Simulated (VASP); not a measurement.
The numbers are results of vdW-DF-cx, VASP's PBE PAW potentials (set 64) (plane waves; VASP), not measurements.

The input files of a VASP run:

INCAR:
```
SYSTEM = TlCl
PREC = Accurate
ENCUT = 520
EDIFF = 1E-7
NELM = 100
ALGO = Normal
LREAL = .FALSE.
LASPH = .TRUE.
ISMEAR = 0
SIGMA = 0.05
GGA = CX
LUSE_VDW = .TRUE.
AGGAC = 0.0
LMAXMIX = 4
LWAVE = .FALSE.
LCHARG = .FALSE.
ISIF = 2
```

### KPOINTS
```
Automatic mesh
0
Gamma
7 7 7
0 0 0
```

File POSCAR:
```
TlCl
1
    3.8191441396     0.0000000000     0.0000000000
    0.0000000000     3.8191441396     0.0000000000
    0.0000000000     0.0000000000     3.8191441396
Tl Cl
1 1
Direct
  0.0000000000   0.0000000000   0.0000000000
  0.5000000000   0.5000000000   0.5000000000
```

POTCAR, in this order: Tl_d Cl (PBE.64 set). Program: vasp_std.

Problem. Estimate the energy per atom (σ→0).

Solution. 
```yaml
energy per atom (σ→0): -0.675 eV/atom
```

OSZICAR:
```
...
DAV:   8    -0.134966191024E+01    0.73422E-05   -0.20001E-02   614   0.114E+00    0.195E-01
DAV:   9    -0.134943106945E+01    0.23084E-03   -0.15518E-03   674   0.237E-01    0.957E-02
DAV:  10    -0.134965707935E+01   -0.22601E-03   -0.47559E-04   578   0.140E-01    0.253E-02
DAV:  11    -0.134965680676E+01    0.27259E-06   -0.11064E-05   674   0.275E-02    0.966E-03
DAV:  12    -0.134965743070E+01   -0.62395E-06   -0.30375E-06   644   0.143E-02    0.227E-03
DAV:  13    -0.134965754793E+01   -0.11723E-06   -0.11475E-06   644   0.662E-03    0.153E-03
DAV:  14    -0.134965748533E+01    0.62602E-07   -0.17442E-07   408   0.291E-03
   1 F= -.13496575E+01 E0= -.13496575E+01  d E =-.123852E-13
```

The compound is TlCl in the CsCl type structure. This cell is one point of a volume scan, at 1.03 of the reference volume.
